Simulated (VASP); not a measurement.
**A VASP study of In2Ni3Se2 (rev-vdW-DF2 + U): structure first, properties next**

Aim: relax In2Ni3Se2, then compute properties on the relaxed cell. The steps: relaxing cell and atoms (rev-vdW-DF2 + U), density, ELF and potential (rev-vdW-DF2 + U), bands along the symmetry lines (rev-vdW-DF2 + U), density of states (rev-vdW-DF2 + U), optical spectrum (rev-vdW-DF2 + U) and zone-centre phonons (rev-vdW-DF2 + U). The start is a computed cell from the Materials Project.

Method: rev-vdW-DF2, DFT+U (Ni d 3 eV), spin-polarised from a ferromagnetic start; plane waves and PAW (In_d, Ni, Se), in VASP 6.6.1.

### Step 1. Starting point

Before any relaxation, the start is as follows. It takes space group R-3m (No. 166, trigonal). Conventional cell: a = 5.420 Å, b = 5.420 Å, c = 14.152 Å, α = 90.00°, β = 90.00°, γ = 120.00°. Nearest to In lie 6 Ni at 2.83 Å and 6 Se at 3.21 Å. Nearest to In lie 6 Ni at 2.71 Å and 2 Se at 3.07 Å. Ni has 2 Se at 2.27 Å nearest. Nearest to Se lie 3 Ni at 2.27 Å and 4 In at 3.07 to 3.21 Å. Farther neighbours and most contacts between anions are not listed.

Structure file:

```xyz
7
Lattice="2.7101 1.5647 4.7175 -2.7101 1.5647 4.7175 0.0000 -3.1293 4.7175" Properties=species:S:1:pos:R:3 pbc="T T T"
In    0.0000    0.0000    0.0000
In    0.0000    0.0000    7.0762
Ni    0.0000   -1.5647    2.3587
Ni   -1.3550    0.7823    2.3587
Ni    1.3550    0.7823    2.3587
Se    0.0000    0.0000    4.0022
Se    0.0000    0.0000   10.1502
```

### Step 2. Relaxing cell and atoms (rev-vdW-DF2 + U)

The start need not lie at this functional's minimum. ISIF = 3 frees volume, shape and positions, and EDIFFG sets the threshold on forces and stress at which the search stops. rev-vdW-DF2 revises the exchange of vdW-DF2 for solids. LUSE_VDW switches on a nonlocal correlation term for dispersion. A Hubbard U penalises fractional filling of the localised shell, which semilocal functionals favour.

INCAR

```
SYSTEM = In2Ni3Se2
PREC = Accurate
ENCUT = 400
EDIFF = 1E-06
NELM = 100
ISMEAR = 0
SIGMA = 0.05
LREAL = .FALSE.
ALGO = Normal
GGA = MK
AGGAC = 0
LUSE_VDW = .TRUE.
PARAM1 = 0.1234
PARAM2 = 0.711357
ZAB_VDW = -1.8867
LASPH = .TRUE.
NBANDS = 47
ISPIN = 2
MAGMOM = 0 0 1 1 1 0 0
LDAU = .TRUE.
LDAUTYPE = 2
LDAUL = -1 2 -1
LDAUU = 0 3 0
LDAUJ = 0 0 0
LDAUPRINT = 1
LMAXMIX = 4
LORBIT = 11
LWAVE = .FALSE.
LCHARG = .FALSE.
KPAR = 4
IBRION = 2
NSW = 60
ISIF = 3
EDIFFG = -0.01
```

POSCAR

```
In2Ni3Se2
1.0
    2.7100825649      1.5646668984      4.7174557328
   -2.7100825649      1.5646668984      4.7174557328
    0.0000000000     -3.1293337967      4.7174557328
In Ni Se
2 3 2
Direct
    0.0000000000      0.0000000000      0.0000000000
    0.5000000000      0.5000000000      0.5000000000
    0.0000000000      0.0000000000      0.5000000000
    0.0000000000      0.5000000000      0.0000000000
    0.5000000000      0.0000000000      0.0000000000
    0.2827914800      0.2827914800      0.2827914800
    0.7172085200      0.7172085200      0.7172085200
```

KPOINTS

```
Automatic mesh
0
Gamma
5 5 5
0 0 0
```

The projector-augmented-wave data sets are In_d, Ni and Se (PBE family, release 64).

Launch:

```console
> mpirun -np 4 vasp_std
```

The log of the run:

```text
[banner, memory and clock lines left out]
running    4 mpi-ranks, on    1 nodes
 distrk:  each k-point on    1 cores,    4 groups
 distr:  one band on    1 cores,    1 groups

 POSCAR found type information on POSCAR InNiSe
 POSCAR found :  3 types and       7 ions
|                                                                             |
|               ----> ADVICE to this user running VASP <----                  |
|                                                                             |
|     You have switched on vdW-DFT.                                           |
|     This routine was written and supplied by Jiri Klimes. We recommend      |
|     that you carefully read and cite the following publications:            |
|       J. Klimes, D.R. Bowler, A. Michelides                                 |
|          J. Phys.: Cond Matt. 22 022201 (2010)                              |
|       J. Klimes, D.R. Bowler, A. Michelides                                 |
|          Phys. Rev. B. 83, 195131 (2011)                                    |
|     and references therein.                                                 |
|                                                                             |

|                                                                             |
|               ----> ADVICE to this user running VASP <----                  |
|                                                                             |
|     You enforced a specific xc type in the INCAR file but a different       |
|     [... a line on the potential file left out ...]
|     I HOPE YOU KNOW WHAT YOU ARE DOING!                                     |
|                                                                             |

 LDA part: xc-table for (Slater+PW92), standard interpolation
 POSCAR, INCAR and KPOINTS ok, starting setup
 FFT: planning ... GRIDC
 FFT: planning ... GRID_SOFT
 FFT: planning ... GRID
 WAVECAR not read
 entering main loop
       N       E                     dE             d eps       ncg     rms          rms(c)
DAV:   1     0.598127791182E+03    0.59813E+03   -0.25140E+04  3579   0.157E+03
DAV:   2     0.621800429258E+02   -0.53595E+03   -0.51269E+03  3579   0.403E+02
DAV:   3    -0.779083587044E+01   -0.69971E+02   -0.67730E+02  3939   0.165E+02
DAV:   4    -0.110227157513E+02   -0.32319E+01   -0.32078E+01  4100   0.356E+01
DAV:   5    -0.111480337657E+02   -0.12532E+00   -0.12528E+00  5293   0.680E+00    0.150E+01
DAV:   6    -0.120222764409E+02   -0.87424E+00   -0.11822E+01  4215   0.454E+01    0.133E+01
DAV:   7    -0.102433220156E+02    0.17790E+01   -0.57554E+00  4578   0.363E+01    0.516E+00
DAV:   8    -0.102311142172E+02    0.12208E-01   -0.92373E-01  4793   0.792E+00    0.207E+00
DAV:   9    -0.102389962251E+02   -0.78820E-02   -0.21116E-01  4000   0.481E+00    0.888E-01
DAV:  10    -0.102409176574E+02   -0.19214E-02   -0.23245E-02  4914   0.131E+00    0.629E-01
DAV:  11    -0.102427742274E+02   -0.18566E-02   -0.75816E-03  4647   0.813E-01    0.314E-01
DAV:  12    -0.102431281938E+02   -0.35397E-03   -0.20096E-03  4775   0.488E-01    0.109E-01
DAV:  13    -0.102432379353E+02   -0.10974E-03   -0.58525E-04  4195   0.163E-01    0.677E-02
DAV:  14    -0.102432588472E+02   -0.20912E-04   -0.62034E-05  4098   0.663E-02    0.325E-02
DAV:  15    -0.102432707383E+02   -0.11891E-04   -0.32717E-05  4450   0.585E-02    0.839E-03
DAV:  16    -0.102432723428E+02   -0.16045E-05   -0.71056E-06  3768   0.190E-02    0.517E-03
DAV:  17    -0.102432727506E+02   -0.40784E-06   -0.10767E-06  2354   0.790E-03
   1 F= -.10243273E+02 E0= -.10241803E+02  d E =-.102433E+02  mag=     0.0277
 curvature:   0.00 expect dE= 0.000E+00 dE for cont linesearch  0.000E+00
 trial: gam= 0.00000 g(F)=  0.254E-03 g(S)=  0.751E-02 ort = 0.000E+00 (trialstep = 0.100E+01)
 search vector abs. value=  0.776E-02
 bond charge predicted
       N       E                     dE             d eps       ncg     rms          rms(c)
DAV:   1    -0.104022080161E+02   -0.15894E+00   -0.22207E+00  4076   0.175E+01    0.346E+00
DAV:   2    -0.105534088253E+02   -0.15120E+00   -0.19759E+00  3898   0.188E+01    0.450E+00
DAV:   3    -0.102499225476E+02    0.30349E+00   -0.85258E-01  4056   0.134E+01    0.646E-01
DAV:   4    -0.102464520610E+02    0.34705E-02   -0.50117E-02  4219   0.170E+00    0.381E-01
DAV:   5    -0.102452457406E+02    0.12063E-02   -0.45004E-03  4484   0.837E-01    0.145E-01
DAV:   6    -0.102451520758E+02    0.93665E-04   -0.10262E-03  4169   0.214E-01    0.645E-02
DAV:   7    -0.102451529045E+02   -0.82871E-06   -0.15873E-04  6021   0.118E-01    0.485E-02
DAV:   8    -0.102451482007E+02    0.47038E-05   -0.25149E-05  4252   0.513E-02    0.279E-02
DAV:   9    -0.102451463159E+02    0.18848E-05   -0.13158E-05  5446   0.335E-02    0.772E-03
DAV:  10    -0.102451461459E+02    0.16996E-06   -0.31185E-06  3529   0.170E-02
   2 F= -.10245146E+02 E0= -.10243563E+02  d E =-.187340E-02  mag=     0.0171
[... from here on, the cycles between the ionic steps are left out ...]
   3 F= -.10245829E+02 E0= -.10244253E+02  d E =-.255631E-02  mag=     0.0140
   4 F= -.10246580E+02 E0= -.10244974E+02  d E =-.751219E-03  mag=     0.0117
   5 F= -.10246755E+02 E0= -.10245134E+02  d E =-.925550E-03  mag=     0.0093
   6 F= -.10246755E+02 E0= -.10245132E+02  d E =-.925760E-03  mag=     0.0083
   7 F= -.10246753E+02 E0= -.10245128E+02  d E =-.923892E-03  mag=     0.0072
   8 F= -.10246828E+02 E0= -.10245204E+02  d E =-.749882E-04  mag=     0.0052
   9 F= -.10246847E+02 E0= -.10245225E+02  d E =-.938922E-04  mag=     0.0040
  10 F= -.10246849E+02 E0= -.10245236E+02  d E =-.963747E-04  mag=     0.0025
  11 F= -.10246854E+02 E0= -.10245236E+02  d E =-.101186E-03  mag=     0.0019
  12 F= -.10246853E+02 E0= -.10245237E+02  d E =-.100530E-03  mag=     0.0015
  13 F= -.10246848E+02 E0= -.10245236E+02  d E =0.555822E-05  mag=     0.0010
 trial-energy change:    0.000006  1 .order   -0.000004   -0.000072    0.000064
 step:   0.4089(harm=  0.5111)  dis= 0.00066  next Energy=   -10.246868 (dE=-0.146E-04)
 bond charge predicted
       N       E                     dE             d eps       ncg     rms          rms(c)
DAV:   1    -0.102470244205E+02   -0.17691E-03   -0.42217E-03  4282   0.584E-01    0.111E-01
DAV:   2    -0.102471488118E+02   -0.12439E-03   -0.19822E-03  4412   0.573E-01    0.137E-01
DAV:   3    -0.102468821286E+02    0.26668E-03   -0.82569E-04  4253   0.397E-01    0.302E-02
DAV:   4    -0.102468705468E+02    0.11582E-04   -0.57156E-05  4402   0.627E-02    0.120E-02
DAV:   5    -0.102468685050E+02    0.20418E-05   -0.54514E-06  4100   0.282E-02    0.321E-03
DAV:   6    -0.102468681818E+02    0.32324E-06   -0.18508E-06  2815   0.122E-02
  14 F= -.10246868E+02 E0= -.10245253E+02  d E =-.146995E-04  mag=     0.0007
 curvature:  -0.51 expect dE=-0.131E-05 dE for cont linesearch -0.255E-06
 trial: gam= 0.05058 g(F)=  0.277E-07 g(S)=  0.252E-05 ort =-0.890E-05 (trialstep = 0.851E+00)
 search vector abs. value=  0.205E-05
 reached required accuracy - stopping structural energy minimisation
```

Wall time 16 min (4 MPI ranks of AMD EPYC 9R14 (Zen 4), shared host); peak memory 2.7 GiB; 65 min of CPU time.

The logs omit lines about the potential files and the build; timing stands in the text.

[end of part 1 of 7]

[Lines on the potential files, build, host, timing and source positions are cut from VASP's logs without a mark.]

[Logs are printed without paths, hosts, clocks, repeated set-up lines and the standing remarks that a program may print on its own settings, such as how far it seeks lower states.]

[Hosts, paths, dates, database ids (printed as entryN), source tags and the programs' standing remarks are cut or masked in the printed files.]

[A measured line is paired with the nearest computed mode of its activity, which favours agreement.]

[In band tables of VASP the shares of atoms and orbitals are scaled to a sum of 1 inside the atoms' spheres.]
